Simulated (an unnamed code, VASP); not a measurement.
**Cross-check of ZrCu55 (Zr in Cu(100), 2x2) between VASP and the unnamed code**

Aim: how closely do two programs agree when they are given the same cell, functional and k mesh? Of the first pair: The structure shown is the start of the unnamed-code relaxation below; VASP solves that cell, so the two are compared at the walk's first step.

Calculated with the unnamed code; plane waves, with VASP 6.6.1 beside it; PBE.

**1. Set-up**

The cell holds 56 atoms: 55 Cu and 1 Zr. Cell: a = 5.112 Å, b = 5.112 Å, c = 25.305 Å, α = 90.0°, β = 90.0°, γ = 90.0°. It derives from Cu, repeated 2×2×14. The structure's axis is c.

**2. The unnamed code: relaxation, PBE**

The unnamed code runs on its PAW soft_1 files.

The two programs are compared at the cell with which this relaxation starts, whose forces are those of its first step.

Contents of input.yaml:

```yaml
crystal:
  lattice:
    - [5.1123254594, 0.0, 0.0]
    - [0.0, 5.1123254594, 0.0]
    - [0.0, 0.0, 25.30472]
  atoms:
    - { symbol: Cu, position: [0.0, 0.0, 0.0357142857] }
    - { symbol: Cu, position: [0.0, 0.5, 0.0357142857] }
    - { symbol: Cu, position: [0.5, 0.0, 0.0357142857] }
    - { symbol: Cu, position: [0.5, 0.5, 0.0357142857] }
    - { symbol: Cu, position: [0.25, 0.25, 0.1071428571] }
    - { symbol: Cu, position: [0.25, 0.75, 0.1071428571] }
    - { symbol: Cu, position: [0.75, 0.25, 0.1071428571] }
    - { symbol: Cu, position: [0.75, 0.75, 0.1071428571] }
    - { symbol: Cu, position: [0.0, 0.0, 0.1785714286] }
    - { symbol: Cu, position: [0.0, 0.5, 0.1785714286] }
    - { symbol: Cu, position: [0.5, 0.0, 0.1785714286] }
    - { symbol: Cu, position: [0.5, 0.5, 0.1785714286] }
    - { symbol: Cu, position: [0.25, 0.25, 0.25] }
    - { symbol: Cu, position: [0.25, 0.75, 0.25] }
    - { symbol: Cu, position: [0.75, 0.25, 0.25] }
    - { symbol: Cu, position: [0.75, 0.75, 0.25] }
    - { symbol: Cu, position: [0.0, 0.0, 0.3214285714] }
    - { symbol: Cu, position: [0.0, 0.5, 0.3214285714] }
    - { symbol: Cu, position: [0.5, 0.0, 0.3214285714] }
    - { symbol: Cu, position: [0.5, 0.5, 0.3214285714] }
    - { symbol: Cu, position: [0.25, 0.25, 0.3928571429] }
    - { symbol: Cu, position: [0.25, 0.75, 0.3928571429] }
    - { symbol: Cu, position: [0.75, 0.25, 0.3928571429] }
    - { symbol: Cu, position: [0.75, 0.75, 0.3928571429] }
    - { symbol: Cu, position: [0.0, 0.0, 0.4642857143] }
    - { symbol: Cu, position: [0.0, 0.5, 0.4642857143] }
    - { symbol: Cu, position: [0.5, 0.0, 0.4642857143] }
    - { symbol: Cu, position: [0.5, 0.5, 0.4642857143] }
    - { symbol: Zr, position: [0.25, 0.25, 0.5357142857] }
    - { symbol: Cu, position: [0.25, 0.75, 0.5357142857] }
    - { symbol: Cu, position: [0.75, 0.25, 0.5357142857] }
    - { symbol: Cu, position: [0.75, 0.75, 0.5357142857] }
    - { symbol: Cu, position: [0.0, 0.0, 0.6071428571] }
    - { symbol: Cu, position: [0.0, 0.5, 0.6071428571] }
    - { symbol: Cu, position: [0.5, 0.0, 0.6071428571] }
    - { symbol: Cu, position: [0.5, 0.5, 0.6071428571] }
    - { symbol: Cu, position: [0.25, 0.25, 0.6785714286] }
    - { symbol: Cu, position: [0.25, 0.75, 0.6785714286] }
    - { symbol: Cu, position: [0.75, 0.25, 0.6785714286] }
    - { symbol: Cu, position: [0.75, 0.75, 0.6785714286] }
    - { symbol: Cu, position: [0.0, 0.0, 0.75] }
    - { symbol: Cu, position: [0.0, 0.5, 0.75] }
    - { symbol: Cu, position: [0.5, 0.0, 0.75] }
    - { symbol: Cu, position: [0.5, 0.5, 0.75] }
    - { symbol: Cu, position: [0.25, 0.25, 0.8214285714] }
    - { symbol: Cu, position: [0.25, 0.75, 0.8214285714] }
    - { symbol: Cu, position: [0.75, 0.25, 0.8214285714] }
    - { symbol: Cu, position: [0.75, 0.75, 0.8214285714] }
    - { symbol: Cu, position: [0.0, 0.0, 0.8928571429] }
    - { symbol: Cu, position: [0.0, 0.5, 0.8928571429] }
    - { symbol: Cu, position: [0.5, 0.0, 0.8928571429] }
    - { symbol: Cu, position: [0.5, 0.5, 0.8928571429] }
    - { symbol: Cu, position: [0.25, 0.25, 0.9642857143] }
    - { symbol: Cu, position: [0.25, 0.75, 0.9642857143] }
    - { symbol: Cu, position: [0.75, 0.25, 0.9642857143] }
    - { symbol: Cu, position: [0.75, 0.75, 0.9642857143] }
kpoints:
  mp_grid: { grid: [4, 4, 1] }
hamiltonian:
  xc: pbe
  pseudopotentials: { kind: paw, paw: { folder: soft_1 } }
scf:
  occupations: { method: fermi_dirac, width: 0.1 }
relax:
  f_tol: 0.03
  max_steps: 40
  constraints:
    - { sites: [0, 1, 2, 3, 4, 5, 6, 7, 8, 9, 10, 11, 12, 13, 14, 15, 40, 41, 42, 43, 44, 45, 46, 47, 48, 49, 50, 51, 52, 53, 54, 55] }
```

The run is started by

```sh
$ dft run input.yaml --threads 4 --pin off --max-ram 15360MiB --backend cpu --events-out ev --progress --plain --runs-dir out
```

Numbers of over 12 decimals in the logs are rounded to 6 here.

Log:

```text
Warning: crystal.symmetry: narrowed to the stabiliser of the relax constraints — unitary ops 16 → 8; lowered at sites 16, 17, 18, 19, 40, 41, 42, 43 (the operations that carried what is held of a site onto what its image site leaves free; the constrained walk keeps no symmetry that its constraints do not admit)
Engine: dft, aarch64-unknown-linux-gnu
Pseudopotentials: kind: paw
Pseudopotential: Cu, paw, valence charge 19, recommended cutoff 420 eV (normal), soft_1/Cu.paw
Pseudopotential: Zr, paw, valence charge 12, recommended cutoff 420 eV (normal), soft_1/Zr.paw
Functional definition: PBE
  parameter kappa = 0.804
  parameter beta = 0.066725
  exchange = pbe_x(kappa = kappa, mu = beta*pi^2/3)
  correlation = pbe_c(beta = beta)
Crystal: 56 atoms, lattice volume = 661.361 Å³
Basis set: ecut = 420 eV, 12885 PW (Γ), exchange–correlation on 72×72×360 points (8 copies of the dense FFT grid, shifted against one another)
Bands: 635, of which v1, the nominal top of the filled ones, is band 529 counted from 1 (528 counted from 0)
Symmetry: 8 space group operations
k-points: 6 of 16
Non-local potential: Cu, projectors of the file, l = 0: 3, l = 1: 2, l = 2: 3, l = 3: 1
Non-local potential: Zr, projectors of the file, l = 0: 3, l = 1: 2, l = 2: 2, l = 3: 1
PAW form: soft (Blöchl's): semilocal exchange-correlation on the pseudo side does not see the compensation charge
PAW one-centre angular grid: Cu, 590 points (default); XC on 64 Gauss nodes
PAW one-centre angular grid: Zr, 590 points (default); XC on 64 Gauss nodes
Initial density: superposition of atomic densities (chi_scale 0.1, normalization cell, long waves 94 % of neutral atoms (reshape's long-wave potential 1.94 eV rms, cloud 3.07 Å wide))
Initial wavefunctions: pseudopotential atomic-orbital guess
Functional: x = pbe(κ = 0.804, μ = 0.219515), c = pbe(β = 0.066725)
SCF iter   1: F=—  HF=-368639.080282 eV  |F-HF|=—  |Δ(HF+E_count)|=         —  Δρ=3.07e-1  dr2=9.71e2  ethr=3.10e-3  ⟨swp⟩=5.3  Hψ=12586  notcnv=0  defer=77
preconditioner: auto → Kerker (q_TF=auto, 2.950 Å⁻¹)  [metal: Δε(μ)=0.029 eV  Ē_g=9.167 eV  σ=0.100 eV  W_gap=0.07  n_scr=306 (ndim 8)  ℏωp=35.8 eV  f_vac=0.000  D(μ)=28.06/eV (n_scr^D=242)]
SCF iter   2: F=—  HF=-368581.775719 eV  |F-HF|=—  |Δ(HF+E_count)|=    5.73e1  Δρ=9.52e-2  dr2=2.70e2  ethr=3.10e-3  ⟨swp⟩=2.0  Hψ=7424  notcnv=0  defer=442
SCF iter   3: F=—  HF=-368569.749864 eV  |F-HF|=—  |Δ(HF+E_count)|=    1.20e1  Δρ=5.28e-2  dr2=3.53e1  ethr=3.10e-3  ⟨swp⟩=2.0  Hψ=4502  notcnv=0  defer=459
SCF iter   4: F=—  HF=-368567.216461 eV  |F-HF|=—  |Δ(HF+E_count)|=    2.53e0  Δρ=1.27e-2  dr2=5.25e0  ethr=3.10e-3  ⟨swp⟩=2.0  Hψ=5215  notcnv=0  defer=459
SCF iter   5: F=—  HF=-368567.791330 eV  |F-HF|=—  |Δ(HF+E_count)|=   5.75e-1  Δρ=7.85e-3  dr2=6.84e-1  ethr=4.97e-4  ⟨swp⟩=2.0  Hψ=4998  notcnv=0  defer=463
SCF iter   6: F=—  HF=-368567.672232 eV  |F-HF|=—  |Δ(HF+E_count)|=   1.19e-1  Δρ=5.60e-3  dr2=6.12e-1  ethr=6.47e-5  ⟨swp⟩=2.0  Hψ=7024  notcnv=0  defer=462
SCF iter   7: F=—  HF=-368567.682759 eV  |F-HF|=—  |Δ(HF+E_count)|=   1.05e-2  Δρ=2.50e-3  dr2=3.18e-1  ethr=5.79e-5  ⟨swp⟩=1.7  Hψ=3598  notcnv=0  defer=462
SCF iter   8: F=—  HF=-368567.676397 eV  |F-HF|=—  |Δ(HF+E_count)|=   6.36e-3  Δρ=1.45e-3  dr2=4.56e-2  ethr=3.01e-5  ⟨swp⟩=1.0  Hψ=3523  notcnv=0  defer=462
SCF iter   9: F=—  HF=-368567.674495 eV  |F-HF|=—  |Δ(HF+E_count)|=   1.90e-3  Δρ=6.43e-4  dr2=1.89e-2  ethr=4.32e-6  ⟨swp⟩=2.0  Hψ=4440  notcnv=0  defer=462
SCF iter  10: F=—  HF=-368567.675123 eV  |F-HF|=—  |Δ(HF+E_count)|=   6.28e-4  Δρ=2.53e-4  dr2=4.31e-4  ethr=1.78e-6  ⟨swp⟩=1.0  Hψ=3768  notcnv=0  defer=462
SCF iter  11: F=—  HF=-368567.675137 eV  |F-HF|=—  |Δ(HF+E_count)|=   1.40e-5  Δρ=6.90e-5  dr2=5.15e-5  ethr=4.08e-8  ⟨swp⟩=2.0  Hψ=6196  notcnv=0  defer=462
SCF iter  12: F=—  HF=-368567.675144 eV  |F-HF|=—  |Δ(HF+E_count)|=   7.24e-6  Δρ=6.51e-5  dr2=2.97e-5  ethr=2.13e-9  ⟨swp⟩=3.0  Hψ=10200  notcnv=0
SCF iter  13: F=-368567.675129 eV  HF=-368567.675143 eV  |F-HF|=1.35e-5  |Δ(HF+E_count)|=   1.23e-6  Δρ=4.10e-5  dr2=1.25e-5  ethr=2.13e-9  ⟨swp⟩=3.0  Hψ=9981  notcnv=0
SCF 1 converged in 13 iterations: F = -368567.675129 eV  dr2 = 1.25e-5
  greatest PAW one-centre occupation: 1.000 electrons in one spin orbital (limit 2), on the Cu atom at site 38 (counted from 0), in its partial waves of l = 0
relax step   1: F+E_penalty+E_count = -368567.67512937 eV  Δ(F+E_penalty+E_count) = +0.000e0 eV  max|allowed force component| = 6.257e-1 eV/Å  Δτ_max = 0.0000 Å  (13 SCF iters, dr2 threshold 2.25e-5 eV, accepted)
Initial density: handed on by an earlier stage of this run
Initial wavefunctions: those handed on with the density
iter 1 solved again at ethr=2.62e-5 eV; its pass at ethr=3.10e-3 eV (dr2=2.77e-1 eV) is discarded
[...]
SCF 4 converged in 8 iterations: F = -368568.075153 eV  dr2 = 3.55e-8
relax step   4: F+E_penalty+E_count = -368568.07515261 eV  Δ(F+E_penalty+E_count) = -7.144e-4 eV  max|allowed force component| = 1.832e-2 eV/Å  Δτ_max = 0.0060 Å  (8 SCF iters, accepted)
SCF converged after 8 iterations
Free energy (F): -368568.075153 eV
Harris-Foulkes:  -368568.075153 eV  (|F-HF|=3.75e-8)
Internal energy: -368567.338964 eV  (E = F + TS)
E sigma→0 (E₀):  -368567.707058 eV
Entropy (-TS):   -0.736188 eV (-13.146 meV/atom)
Fermi energy:    16.658793 eV
--- Per-component energies (eV) ---
  E_band       = -20040.443795
  E_kinetic    = 14733.527961
  E_local      = -250868.284447  (includes V_loc(G=0)·N_el)
  E_nonlocal   = 48992.607052
  E_hartree    = 106518.329054
  E_xc         = -3960.240680
  E_vxc        = -5097.371318  (∫ρ·V_xc dr)
  E_paw        = -102770.048776  (= ΣΔE_a)
  E_vpaw       = -40837.639168  (= ΣTr[D̂ρ^β])
  E_aug_tail   = 0.054925  (compensation charges beyond the density's cutoff)
  E_ewald      = -181213.284052
  E_smearing   = -0.736188  (= −TS)
  E_closure    = 0.000000  (closes the sum)
  Σ components = -368568.075153   (vs F -368568.075153, Δ=0.00e0)
--- Forces (eV/Å), atoms counted from 1 ---
  atom   1  Cu    -0.00691436    -0.00691436    -0.00020450
  atom   2  Cu    -0.00691436     0.00691436    -0.00020450
  atom   3  Cu     0.00691436    -0.00691436    -0.00020450
  atom   4  Cu     0.00691436     0.00691436    -0.00020450
  atom   5  Cu     0.00000000     0.00000000    -0.02821559
  atom   6  Cu     0.00000000     0.00000000     0.00813982
  atom   7  Cu     0.00000000     0.00000000     0.00813982
  atom   8  Cu     0.00000000     0.00000000    -0.00455159
  atom   9  Cu    -0.00671209    -0.00671209    -0.00845856
  atom  10  Cu    -0.00671209     0.00671209    -0.00845856
  atom  11  Cu     0.00671209    -0.00671209    -0.00845856
  atom  12  Cu     0.00671209     0.00671209    -0.00845856
  atom  13  Cu    -0.00000000     0.00000000    -0.23452020
  atom  14  Cu    -0.00000000     0.00000000    -0.12992451
  atom  15  Cu    -0.00000000     0.00000000    -0.12992451
  atom  16  Cu     0.00000000     0.00000000    -0.18610856
  atom  17  Cu     0.00463583     0.00463583     0.00007117
  atom  18  Cu     0.00463583    -0.00463583     0.00007117
  atom  19  Cu    -0.00463583     0.00463583     0.00007117
  atom  20  Cu    -0.00463583    -0.00463583     0.00007117
  atom  21  Cu     0.00000000     0.00000000     0.01832029
  atom  22  Cu     0.00000000     0.00000000     0.00092511
  atom  23  Cu    -0.00000000     0.00000000     0.00092511
  atom  24  Cu    -0.00000000     0.00000000    -0.01342517
[...]
atom  49  Cu    -0.00634762    -0.00634762     0.00118115
  atom  50  Cu    -0.00634762     0.00634762     0.00118115
  atom  51  Cu     0.00634762    -0.00634762     0.00118115
  atom  52  Cu     0.00634762     0.00634762     0.00118115
  atom  53  Cu     0.00000000     0.00000000     0.02665847
  atom  54  Cu     0.00000000     0.00000000    -0.00672090
  atom  55  Cu    -0.00000000     0.00000000    -0.00672090
  atom  56  Cu     0.00000000     0.00000000     0.00338576
  max |Σ_I F_I| component: 6.18e-5 eV/Å
--- Relaxed structure (4 steps of the walk, 4 accepted, 0 SCFs on fresh bases) ---
  F+E_penalty+E_count = -368568.07515261 eV   max|allowed force component| = 1.832e-2 eV/Å
  atoms:
    - { symbol: Cu, position: [0.0, 0.0, 0.035714] }
    - { symbol: Cu, position: [0.0, 0.500000, 0.035714] }
    - { symbol: Cu, position: [0.500000, 0.0, 0.035714] }
    - { symbol: Cu, position: [0.500000, 0.500000, 0.035714] }
    - { symbol: Cu, position: [0.250000, 0.250000, 0.107143] }
    - { symbol: Cu, position: [0.250000, 0.750000, 0.107143] }
    - { symbol: Cu, position: [0.750000, 0.250000, 0.107143] }
    - { symbol: Cu, position: [0.750000, 0.750000, 0.107143] }
    - { symbol: Cu, position: [0.0, 0.0, 0.178571] }
    - { symbol: Cu, position: [0.0, 0.500000, 0.178571] }
    - { symbol: Cu, position: [0.500000, 0.0, 0.178571] }
    - { symbol: Cu, position: [0.500000, 0.500000, 0.178571] }
    - { symbol: Cu, position: [0.250000, 0.250000, 0.250000] }
    - { symbol: Cu, position: [0.250000, 0.750000, 0.250000] }
    - { symbol: Cu, position: [0.750000, 0.250000, 0.250000] }
    - { symbol: Cu, position: [0.750000, 0.750000, 0.250000] }
    - { symbol: Cu, position: [0.00133625, 0.00133625, 0.319692] }
    - { symbol: Cu, position: [0.00133625, 0.498664, 0.319692] }
    - { symbol: Cu, position: [0.498664, 0.00133625, 0.319692] }
    - { symbol: Cu, position: [0.498664, 0.498664, 0.319692] }
    - { symbol: Cu, position: [0.250000, 0.250000, 0.391186] }
    - { symbol: Cu, position: [0.250000, 0.750000, 0.389682] }
    - { symbol: Cu, position: [0.750000, 0.250000, 0.389682] }
    - { symbol: Cu, position: [0.750000, 0.750000, 0.387201] }
[...]
- { symbol: Zr, position: [0.250000, 0.250000, 0.534832] }
[...]
- { symbol: Cu, position: [0.0, 0.0, 0.892857] }
    - { symbol: Cu, position: [0.0, 0.500000, 0.892857] }
    - { symbol: Cu, position: [0.500000, 0.0, 0.892857] }
    - { symbol: Cu, position: [0.500000, 0.500000, 0.892857] }
    - { symbol: Cu, position: [0.250000, 0.250000, 0.964286] }
    - { symbol: Cu, position: [0.250000, 0.750000, 0.964286] }
    - { symbol: Cu, position: [0.750000, 0.250000, 0.964286] }
    - { symbol: Cu, position: [0.750000, 0.750000, 0.964286] }
```

Run time: 9.3 min. Hardware: 4 threads of Arm Neoverse V1, shared host; peak memory 6.7 GiB.

The column dr2 measures how far the density is from self-consistency, as an energy; F and HF (Harris–Foulkes) agree once it is small.

[end of part 1 of 2]

[Lines on the potential files, build, host, timing and source positions are cut from VASP's logs without a mark.]

[Logs are printed without paths, hosts, clocks, repeated set-up lines and the standing remarks that a program may print on its own settings, such as how far it seeks lower states.]

[Hosts, paths, dates, database ids (printed as entryN), source tags and the programs' standing remarks are cut or masked in the printed files.]

[VASP runs that did not converge can be left out without a line of their own.]
